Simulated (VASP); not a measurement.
# BiCl₃, NMR shieldings: which settings are enough?

BiCl₃, molecule in box, 4 atoms in the cell. PBE, GIPAW shieldings; PAW potentials Cl_GW, Bi_d_GW (PBE set). VASP 6.6.1.

Wanted: isotropic shielding within 10 ppm; span within 20 ppm.

Isolated molecule: yes.

POSCAR of the starting run:
```
BiCl3
1.0
    9.8500000000      0.0000000000      0.0000000000
    0.0000000000     11.5600000000      0.0000000000
    0.0000000000      0.0000000000     11.1900000000
Cl Bi
3 1
Direct
    0.5940659919      0.5605839079      0.6424977690
    0.5078324802      0.3461894485      0.4141331586
    0.4482791838      0.6538105515      0.3575022310
    0.4059340081      0.5116911778      0.5123279674
```

The series start from ENCUT (eV): 400; Vacuum around the molecule (Å): 8; EDIFF (eV): 1e-8; PREC: Accurate; Projectors: LREAL = F, NLSPLINE = T; LNMR_SYM_RED: yes; ALGO: Normal. Each series keeps the choices made before it, and each single choice may use up half of a tolerance.

## ENCUT (eV)

| ENCUT (eV) | Isotropic shielding, largest deviation (ppm) | Span, largest deviation (ppm) | Time (s) |
|---|---|---|---|
| 300 | 56 | 1 | 85 |
| 350 | 65 | 1 | 105 |
| 400 | 21 | 0 | 152 |
| 450 | 0 | 0 | 199 |
| 550 | 5 | 0 | 309 |
| 650 (reference) | 0 | 0 | 387 |

Chosen: 450, the loosest value from which every tighter one stays within half of the tolerance.

## Vacuum around the molecule (Å)

| Vacuum around the molecule (Å) | Isotropic shielding, largest deviation (ppm) | Span, largest deviation (ppm) | Time (s) |
|---|---|---|---|
| 6 | 61 | 70 | 94 |
| 8 | 12 | 8 | 199 |
| 10 | 3 | 2 | 376 |
| 12 (reference) | 0 | 0 | 693 |

Chosen: 10.

## EDIFF (eV)

| EDIFF (eV) | Isotropic shielding, largest deviation (ppm) | Span, largest deviation (ppm) |
|---|---|---|
| 0.0001 | 8 | 10 |
| 1e-5 | 4 | 1 |
| 1e-6 | 1 | 1 |
| 1e-7 | 0 | 1 |
| 1e-8 (reference) | 0 | 0 |
| 1e-9 | no result | no result |

Chosen: 1e-5, the loosest value from which every tighter one stays within half of the tolerance (runs without a result left aside).

## PREC

| PREC | Isotropic shielding, largest deviation (ppm) | Span, largest deviation (ppm) |
|---|---|---|
| Accurate | 0 | 0 |
| Normal | 0 | 0 |

Chosen: Normal; it ran faster than the first row here, though the host's load varied.

## Projectors

| Projectors | Isotropic shielding, largest deviation (ppm) | Span, largest deviation (ppm) |
|---|---|---|
| LREAL = F, NLSPLINE = T | 0 | 0 |
| LREAL = Auto | 0 | 0 |
| LREAL = F, NLSPLINE = F | 0 | 0 |

Chosen: LREAL = Auto; it ran faster than the first row here, though the host's load varied.

## LNMR_SYM_RED

| LNMR_SYM_RED | Isotropic shielding, largest deviation (ppm) | Span, largest deviation (ppm) | Time (s) |
|---|---|---|---|
| yes | 0 | 0 | 91 |
| no | 0 | 0 | 102 |

Chosen: yes; no other choice that stays within half of the tolerance saves 30 % of the time.

## ALGO

| ALGO | Isotropic shielding, largest deviation (ppm) | Span, largest deviation (ppm) | Time (s) |
|---|---|---|---|
| Normal | 0 | 0 | 91 |
| Fast | 1 | 1 | 102 |
| All | 3 | 1 | 107 |

Chosen: Normal.

## All choices together

| Input | Isotropic shielding, largest deviation (ppm) | Span, largest deviation (ppm) |
|---|---|---|
| defaults but for LCHIMAG (naive) | 60 | 154 |
| chosen settings | 1 | 3 |
| reference settings throughout | 0 | 0 |

The tolerance is met.

Values of the reference run: Isotropic shielding: 603.7, 602.9, 602.5, 2766 ppm; Span: 460.6, 461.3, 461.4, 637.1 ppm.

## The input

INCAR:
```
  GGA = PE
  PREC = Normal
  ENCUT = 450
  EDIFF = 1E-5
  LREAL = Auto
  LASPH = True
  ALGO = Normal
  NELM = 120
  LWAVE = False
  LCHARG = False
  LCHIMAG = True
  LNMR_SYM_RED = True
  ISMEAR = 0
  SIGMA = 0.01
```

KPOINTS:
```
k-points
0
Gamma
  1 1 1
```

POSCAR:
```
BiCl3
1.0
   11.8500000000      0.0000000000      0.0000000000
    0.0000000000     13.5600000000      0.0000000000
    0.0000000000      0.0000000000     13.1900000000
Cl Bi
3 1
Direct
    0.5781898751      0.5516482282      0.6208908290
    0.5065105426      0.3688753706      0.4271531497
    0.4570084354      0.6311246294      0.3791091710
    0.4218101249      0.5099668153      0.5104586774
```

Commands:
```
cat potpaw_PBE.64/Cl_GW/POTCAR potpaw_PBE.64/Bi_d_GW/POTCAR > POTCAR
mpirun -np 4 vasp_std > vasp.out
```

Limits: The response is non-relativistic, which costs accuracy next to heavy atoms.

The chosen input took VASP 6.6.1 91 s on 4 cores (Intel Xeon 6975P-C (Granite Rapids)), a shared host.

## An input that fails: exact exchange with linear-response shieldings

VASP's message: LCHIMAG=.TRUE. is not yet implemented for hybrid functionals (LHFCALC=.TRUE.). Please set LHFCALC=.FALSE. to use LCHIMAG.

Changes against the starting input:
```
- NELM = 120
+ NELM = 60
+ LHFCALC = True
+ HFSCREEN = 0.2
(KPOINTS)
-k-points
+Automatic mesh
+  0 0 0
```
